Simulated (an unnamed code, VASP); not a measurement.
# Cross-check of CuF between VASP and the unnamed code

Wanted: the spread between two codes on one cell, functional and k mesh. The cell is generated by rule, not measured, and may not be a known phase. The cell is taken from a series of runs on this material, whose earlier steps may have relaxed or scaled it; both programs get it as it stands.

Calculated with the unnamed code; plane waves, with VASP 6.6.1 beside it; zone-centre phonons at PBEsol.

The structure was built from a prototype and need not be the compound's stable phase.

## 1. Set-up

Symmetry: Cm, No. 8, monoclinic system. Conventional cell: a = 4.886 Å, b = 2.739 Å, c = 7.221 Å, α = 90.00°, β = 107.89°, γ = 90.00°. Nearest to Cu lie 3 F at 1.87 to 2.10 Å. Cu has 2 F at 1.84 to 1.86 Å nearest. Nearest to F lie 2 Cu at 1.84 to 1.87 Å. Nearest to F lie 3 Cu at 1.86 to 2.10 Å. Farther neighbours and most contacts between anions are not listed.

Structure file:

```cif
data_structure
_symmetry_space_group_name_H-M 'Cm'
_symmetry_Int_Tables_number 8
_cell_length_a 4.8859
_cell_length_b 2.7388
_cell_length_c 7.2213
_cell_angle_alpha 90.000
_cell_angle_beta 107.888
_cell_angle_gamma 90.000
_cell_volume 91.96
loop_
_atom_site_label
_atom_site_type_symbol
_atom_site_symmetry_multiplicity
_atom_site_Wyckoff_symbol
_atom_site_fract_x
_atom_site_fract_y
_atom_site_fract_z
_atom_site_occupancy
Cu1 Cu 2 a 0.71781 0.00000 0.05297 1
Cu2 Cu 2 a 0.97980 0.00000 0.56204 1
F1 F 2 a 0.97293 0.00000 0.30648 1
F2 F 2 a 0.03831 0.00000 0.82851 1
```

## 2. VASP: zone-centre phonons, PBEsol

Second derivatives magnify differences that forces hide, and they need a tight electronic threshold.

Lines of VASP's logs that name or quote its potential files are left out.

File INCAR:

```
SYSTEM = CuF
PREC = Accurate
ENCUT = 600
EDIFF = 1E-08
NELM = 120
ISMEAR = 1
SIGMA = 0.15
LREAL = .FALSE.
ALGO = Normal
GGA = PS
NBANDS = 24
LASPH = .TRUE.
LORBIT = 11
LWAVE = .FALSE.
LCHARG = .FALSE.
ISIF = 2
IBRION = 8
GGA_COMPAT = .FALSE.
EFERMI = MIDGAP
KPAR = 2
```

File POSCAR:

```
CuF
1.0
    2.4429288692     -1.3693983118      0.0022628437
    2.4429288692      1.3693983118      0.0022628437
   -2.2244521057      0.0000000000      6.8701653562
Cu F
2 2
Direct
    0.2821931020      0.2821931020      0.9470259306
    0.0201982889      0.0201982889      0.4379627961
    0.0270731413      0.0270731413      0.6935200482
    0.9616946682      0.9616946682      0.1714912251
```

File KPOINTS:

```
Automatic mesh
0
Gamma
14 14 6
0 0 0
```

PAW data sets: Cu and F (PBE family, release 64).

Command:

```console
$ mpirun -np 2 vasp_std
```

Numbers of over 12 decimals in the logs are rounded to 6 here.

Log:

```text
[banner, memory and clock lines left out]
running    2 mpi-ranks, on    1 nodes
 distrk:  each k-point on    1 cores,    2 groups
 distr:  one band on    1 cores,    1 groups

 POSCAR found type information on POSCAR CuF
 POSCAR found :  2 types and       4 ions
|                                                                             |
|               ----> ADVICE to this user running VASP <----                  |
|                                                                             |
|     You enforced a specific xc type in the INCAR file but a different       |
|     [... a line on the potential file left out ...]
|     I HOPE YOU KNOW WHAT YOU ARE DOING!                                     |
|                                                                             |

 LDA part: xc-table for (Slater+PW92), standard interpolation
 POSCAR, INCAR and KPOINTS ok, starting setup
 FFT: planning ... GRIDC
 FFT: planning ... GRID_SOFT
 FFT: planning ... GRID
 WAVECAR not read
 entering main loop
       N       E                     dE             d eps       ncg     rms          rms(c)
DAV:   1     0.368177986058E+03    0.36818E+03   -0.19516E+04 15856   0.260E+03
DAV:   2     0.289094797152E+02   -0.33927E+03   -0.32074E+03 15760   0.462E+02
DAV:   3    -0.174199112261E+02   -0.46329E+02   -0.44963E+02 20344   0.195E+02
DAV:   4    -0.187183162803E+02   -0.12984E+01   -0.12964E+01 18632   0.338E+01
DAV:   5    -0.187369938306E+02   -0.18678E-01   -0.18676E-01 20600   0.363E+00    0.121E+01
DAV:   6    -0.176620274980E+02    0.10750E+01   -0.23696E+01 22496   0.119E+02    0.883E+00
DAV:   7    -0.161157315435E+02    0.15463E+01   -0.54172E+00 18808   0.909E+01    0.229E+00
DAV:   8    -0.161255627747E+02   -0.98312E-02   -0.76605E-01 24408   0.968E+00    0.994E-01
DAV:   9    -0.161072558030E+02    0.18307E-01   -0.37758E-02 24040   0.735E+00    0.436E-01
DAV:  10    -0.161048089254E+02    0.24469E-02   -0.15396E-02 24232   0.516E+00    0.149E-01
DAV:  11    -0.161047425643E+02    0.66361E-04   -0.20894E-03 24096   0.536E-01    0.987E-02
DAV:  12    -0.161046466843E+02    0.95880E-04   -0.73094E-04 24520   0.666E-01    0.298E-02
DAV:  13    -0.161046491418E+02   -0.24575E-05   -0.11154E-04 23192   0.158E-01    0.214E-02
DAV:  14    -0.161046432366E+02    0.59052E-05   -0.31505E-05 24920   0.119E-01    0.310E-03
DAV:  15    -0.161046435119E+02   -0.27531E-06   -0.35019E-06 23080   0.251E-02    0.179E-03
DAV:  16    -0.161046434508E+02    0.61142E-07   -0.13989E-07 23784   0.627E-03    0.122E-03
DAV:  17    -0.161046434316E+02    0.19205E-07   -0.52860E-08 22016   0.715E-03    0.558E-04
DAV:  18    -0.161046434256E+02    0.59808E-08   -0.98289E-09  9224   0.192E-03
   1 F= -.16104643E+02 E0= -.16105848E+02  d E =0.361316E-02
 Linear response reoptimize wavefunctions to high precision
DAV:   1    -0.161046434239E+02    0.16917E-08   -0.16973E-08 17128   0.134E-03
DAV:   2    -0.161046434240E+02   -0.97316E-10   -0.77598E-10  8424   0.349E-04
 Linear response DOF=          12
 Linear response progress:
  Degree of freedom:   1/ 12
       N       E                     dE             d eps       ncg     rms          rms(c)
RMM:   1    -0.239538831971E+00   -0.23954E+00   -0.19037E-01 20770   0.707E+00
RMM:   2    -0.238428364402E+00    0.11105E-02   -0.11054E-02 22583   0.992E-01    0.105E-01
RMM:   3    -0.238168305200E+00    0.26006E-03   -0.97756E-04 23792   0.249E-01    0.641E-02
RMM:   4    -0.237954273227E+00    0.21403E-03   -0.15351E-04 20840   0.145E-01    0.355E-02
RMM:   5    -0.237877002320E+00    0.77271E-04   -0.12462E-04 22409   0.106E-01    0.682E-03
RMM:   6    -0.237880326020E+00   -0.33237E-05   -0.24497E-05 25398   0.321E-02    0.612E-03
RMM:   7    -0.237877902044E+00    0.24240E-05   -0.79831E-07 25403   0.593E-03    0.527E-03
RMM:   8    -0.237847067298E+00    0.30835E-04   -0.90631E-07 23796   0.780E-03    0.124E-03
RMM:   9    -0.237842006677E+00    0.50606E-05   -0.92409E-08 23076   0.352E-03    0.277E-04
RMM:  10    -0.237842108229E+00   -0.10155E-06   -0.38573E-08 26714   0.114E-03    0.230E-04
RMM:  11    -0.237843532015E+00   -0.14238E-05   -0.54808E-10 25711   0.397E-04    0.667E-05
RMM:  12    -0.237843509849E+00    0.22167E-07    0.13015E-10 24284   0.200E-04    0.154E-05
RMM:  13    -0.237843346128E+00    0.16372E-06   -0.24937E-10 26897   0.616E-05    0.117E-05
RMM:  14    -0.237843280095E+00    0.66033E-07   -0.24773E-10 23841   0.261E-05    0.223E-06
RMM:  15    -0.237843275168E+00    0.49269E-08   -0.17253E-10 27004   0.127E-05    0.680E-07
 first order change of Fermi-energy  -0.27198E+00
 force on displaced ion       1 direction 1 :  -1.568   0.000  -3.405
 Linear response progress:
  Degree of freedom:   2/ 12
       N       E                     dE             d eps       ncg     rms          rms(c)
[...]
force on displaced ion       2 direction 3 :   4.561   0.000 -24.526
 Linear response progress:
  Degree of freedom:   7/ 12
       N       E                     dE             d eps       ncg     rms          rms(c)
RMM:   1    -0.521813235286E+00   -0.52181E+00    0.74633E-01 33082   0.502E+00
RMM:   2    -0.516415629524E+00    0.53976E-02   -0.11095E-02 20398   0.118E+00    0.130E-01
RMM:   3    -0.517658488626E+00   -0.12429E-02   -0.29954E-03 24618   0.430E-01    0.666E-02
[...]
Degree of freedom:   9/ 12
       N       E                     dE             d eps       ncg     rms          rms(c)
RMM:   1    -0.623541807338E+00   -0.62354E+00    0.28684E-01 33666   0.635E+00
RMM:   2    -0.559205367902E+00    0.64336E-01   -0.25012E-02 20246   0.204E+00    0.154E-01
RMM:   3    -0.560923677643E+00   -0.17183E-02   -0.49069E-03 25466   0.543E-01    0.946E-02
RMM:   4    -0.561906306819E+00   -0.98263E-03   -0.54647E-04 21274   0.290E-01    0.442E-02
RMM:   5    -0.562149024467E+00   -0.24272E-03   -0.14224E-04 22990   0.142E-01    0.112E-02
RMM:   6    -0.562022247777E+00    0.12678E-03   -0.30616E-05 25284   0.422E-02    0.777E-03
RMM:   7    -0.561956173512E+00    0.66074E-04   -0.36296E-06 23651   0.150E-02    0.300E-03
RMM:   8    -0.561974165014E+00   -0.17992E-04   -0.63340E-07 23024   0.880E-03    0.123E-03
RMM:   9    -0.561981450587E+00   -0.72856E-05   -0.11396E-07 22535   0.432E-03    0.576E-04
RMM:  10    -0.561982216388E+00   -0.76580E-06   -0.61132E-08 26150   0.202E-03    0.134E-04
RMM:  11    -0.561980599529E+00    0.16169E-05    0.19317E-08 22853   0.516E-04    0.655E-05
RMM:  12    -0.561980957755E+00   -0.35823E-06    0.14608E-08 26453   0.240E-04    0.242E-05
RMM:  13    -0.561981276118E+00   -0.31836E-06   -0.67367E-11 22868   0.995E-05    0.827E-06
RMM:  14    -0.561981177860E+00    0.98258E-07   -0.11909E-09 26957   0.349E-05    0.585E-06
RMM:  15    -0.561981163882E+00    0.13978E-07   -0.39490E-10 23849   0.158E-05    0.183E-06
RMM:  16    -0.561981157611E+00    0.62710E-08    0.67521E-11 25950   0.831E-06    0.833E-07
 first order change of Fermi-energy   0.12953E+00
 force on displaced ion       3 direction 3 :  -0.036   0.000 -20.071
 Linear response progress:
  Degree of freedom:  10/ 12
       N       E                     dE             d eps       ncg     rms          rms(c)
RMM:   1    -0.520769469763E+00   -0.52077E+00    0.74064E-01 34317   0.438E+00
RMM:   2    -0.517587387683E+00    0.31821E-02   -0.73565E-03 20241   0.956E-01    0.101E-01
RMM:   3    -0.518734899270E+00   -0.11475E-02   -0.17044E-03 25584   0.304E-01    0.602E-02
RMM:   4    -0.519705379093E+00   -0.97048E-03   -0.10523E-04 21881   0.101E-01    0.260E-02
RMM:   5    -0.520143027303E+00   -0.43765E-03   -0.30327E-05 22633   0.738E-02    0.626E-03
RMM:   6    -0.520159840903E+00   -0.16814E-04   -0.51759E-06 23863   0.239E-02    0.260E-03
RMM:   7    -0.520121575301E+00    0.38266E-04   -0.13620E-06 23870   0.101E-02    0.133E-03
RMM:   8    -0.520112254199E+00    0.93211E-05   -0.12815E-07 22714   0.418E-03    0.530E-04
RMM:   9    -0.520113778009E+00   -0.15238E-05   -0.42072E-08 25550   0.166E-03    0.200E-04
RMM:  10    -0.520114537631E+00   -0.75962E-06   -0.39444E-09 24883   0.525E-04    0.541E-05
RMM:  11    -0.520114119017E+00    0.41861E-06   -0.39975E-10 26011   0.177E-04    0.157E-05
RMM:  12    -0.520114174745E+00   -0.55727E-07    0.14095E-10 23972   0.641E-05    0.473E-06
RMM:  13    -0.520114211516E+00   -0.36772E-07    0.11702E-10 26068   0.336E-05    0.211E-06
RMM:  14    -0.520114226970E+00   -0.15454E-07    0.18185E-10 25840   0.131E-05    0.923E-07
RMM:  15    -0.520114220943E+00    0.60275E-08    0.18287E-10 22757   0.847E-06    0.365E-07
 first order change of Fermi-energy   0.21831E-01
 force on displaced ion       4 direction 1 :  -0.965   0.000   1.014
 Linear response progress:
  Degree of freedom:  11/ 12
       N       E                     dE             d eps       ncg     rms          rms(c)
RMM:   1    -0.519515105409E+00   -0.51952E+00    0.72292E-01 64215   0.438E+00
RMM:   2    -0.515822017083E+00    0.36931E-02   -0.78639E-03 36832   0.108E+00    0.994E-02
RMM:   3    -0.516989236834E+00   -0.11672E-02   -0.18119E-03 47069   0.315E-01    0.616E-02
RMM:   4    -0.518335743462E+00   -0.13465E-02   -0.10686E-04 45356   0.749E-02    0.705E-03
RMM:   5    -0.518367746576E+00   -0.32003E-04   -0.11178E-05 48577   0.206E-02    0.328E-03
RMM:   6    -0.518304557405E+00    0.63189E-04   -0.74928E-07 43654   0.602E-03    0.569E-04
RMM:   7    -0.518317926312E+00   -0.13369E-04   -0.63226E-08 43279   0.263E-03    0.298E-04
RMM:   8    -0.518323658226E+00   -0.57319E-05   -0.13159E-08 41544   0.112E-03    0.169E-04
RMM:   9    -0.518320979790E+00    0.26784E-05   -0.46401E-09 48966   0.524E-04    0.336E-05
RMM:  10    -0.518320945039E+00    0.34751E-07   -0.32932E-11 45045   0.112E-04    0.174E-05
RMM:  11    -0.518321040054E+00   -0.95014E-07   -0.17053E-10 44426   0.640E-05    0.511E-06
RMM:  12    -0.518321119530E+00   -0.79476E-07   -0.20957E-10 47535   0.304E-05    0.198E-06
RMM:  13    -0.518321121875E+00   -0.23453E-08   -0.20531E-10 47343   0.109E-05    0.101E-06
 first order change of Fermi-energy  -0.16431E-04
 force on displaced ion       4 direction 2 :  -0.001  -0.333  -0.001
 Linear response progress:
  Degree of freedom:  12/ 12
       N       E                     dE             d eps       ncg     rms          rms(c)
RMM:   1    -0.583523737372E+00   -0.58352E+00    0.69871E-01 35012   0.576E+00
RMM:   2    -0.559994969997E+00    0.23529E-01   -0.16392E-02 20048   0.165E+00    0.142E-01
RMM:   3    -0.561282982561E+00   -0.12880E-02   -0.42577E-03 22977   0.625E-01    0.977E-02
RMM:   4    -0.561703239975E+00   -0.42026E-03   -0.71962E-04 22012   0.328E-01    0.526E-02
RMM:   5    -0.562353508745E+00   -0.65027E-03   -0.36450E-04 23692   0.144E-01    0.136E-02
RMM:   6    -0.562339542961E+00    0.13966E-04   -0.22419E-05 23702   0.454E-02    0.826E-03
RMM:   7    -0.562256693769E+00    0.82849E-04   -0.55228E-06 21914   0.263E-02    0.515E-03
RMM:   8    -0.562220169541E+00    0.36524E-04   -0.25139E-06 23436   0.135E-02    0.164E-03
RMM:   9    -0.562256490450E+00   -0.36321E-04   -0.39211E-07 23103   0.708E-03    0.504E-04
RMM:  10    -0.562257641977E+00   -0.11515E-05   -0.20086E-08 26566   0.205E-03    0.300E-04
RMM:  11    -0.562255496735E+00    0.21452E-05    0.26057E-08 25983   0.552E-04    0.570E-05
RMM:  12    -0.562255857461E+00   -0.36073E-06   -0.18058E-09 26865   0.139E-04    0.274E-05
RMM:  13    -0.562255469600E+00    0.38786E-06    0.48699E-10 24021   0.679E-05    0.113E-05
RMM:  14    -0.562255408500E+00    0.61101E-07    0.76630E-10 25102   0.368E-05    0.432E-06
RMM:  15    -0.562255459451E+00   -0.50952E-07   -0.31092E-10 25941   0.173E-05    0.165E-06
RMM:  16    -0.562255461161E+00   -0.17091E-08   -0.24329E-10 25595   0.705E-06    0.350E-07
 first order change of Fermi-energy  -0.13726E+00
 force on displaced ion       4 direction 3 :   1.012   0.000 -14.429
 Linear response finished
```

Hardware: 2 MPI ranks of Intel Xeon Platinum 8488C (Sapphire Rapids), shared host.

(Part 1 of 2 ends here.)

[Lines on the potential files, build, host, timing and source positions are cut from VASP's logs without a mark.]

[Logs are printed without paths, hosts, clocks, repeated set-up lines and the standing remarks that a program may print on its own settings, such as how far it seeks lower states.]

[Hosts, paths, dates, database ids (printed as entryN), source tags and the programs' standing remarks are cut or masked in the printed files.]
